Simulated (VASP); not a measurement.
OSZICAR of a VASP run on HfSe2 (1T layered):

**OSZICAR**
```
       N       E                     dE             d eps       ncg     rms          rms(c)
DAV:   1     0.790335170695E+02    0.79034E+02   -0.94903E+03  1074   0.104E+03
DAV:   2    -0.188452384578E+02   -0.97879E+02   -0.96457E+02  1379   0.225E+02
DAV:   3    -0.234414675895E+02   -0.45962E+01   -0.45864E+01  1421   0.440E+01
DAV:   4    -0.234858762453E+02   -0.44409E-01   -0.44392E-01  1359   0.509E+00
DAV:   5    -0.234865992843E+02   -0.72304E-03   -0.72296E-03  1421   0.562E-01    0.481E+01
DAV:   6    -0.223126023303E+02    0.11740E+01   -0.40836E+00  1218   0.964E+00    0.348E+01
DAV:   7    -0.222341874887E+02    0.78415E-01   -0.13520E+00  1323   0.728E+00    0.295E+00
DAV:   8    -0.222003151788E+02    0.33872E-01   -0.13596E-01  1246   0.245E+00    0.149E+00
DAV:   9    -0.221963214124E+02    0.39938E-02   -0.34208E-02  1442   0.112E+00    0.736E-01
DAV:  10    -0.221963691201E+02   -0.47708E-04   -0.25777E-03  1288   0.318E-01    0.119E-01
DAV:  11    -0.221964136748E+02   -0.44555E-04   -0.10522E-04  1444   0.696E-02    0.188E-01
DAV:  12    -0.221963857380E+02    0.27937E-04   -0.98598E-05  1281   0.581E-02    0.241E-02
DAV:  13    -0.221963864539E+02   -0.71590E-06   -0.71966E-06  1414   0.177E-02    0.470E-03
DAV:  14    -0.221963864967E+02   -0.42764E-07   -0.30192E-07  1301   0.396E-03
   1 F= -.22196386E+02 E0= -.22196386E+02  d E =0.000000E+00
```

Problem. Which electronic solver shows in the log?

Solution. It is blocked Davidson (ALGO = Normal, or the opening steps of other solvers). The INCAR had ALGO = Normal.

Problem. Can the final energy be trusted as converged?

Solution. Self-consistency was reached. It stopped with EDIFF = 1E-7, NELM = 100 (PBEsol GGA, plane waves, VASP's PBE PAW potentials (set 64)). Without a dispersion term in the relaxation, distances and binding between the weakly bound layers, chains or molecules are unreliable, and so is what depends on them.

The compound is HfSe2 in the 1T layered structure. It was relaxed first.
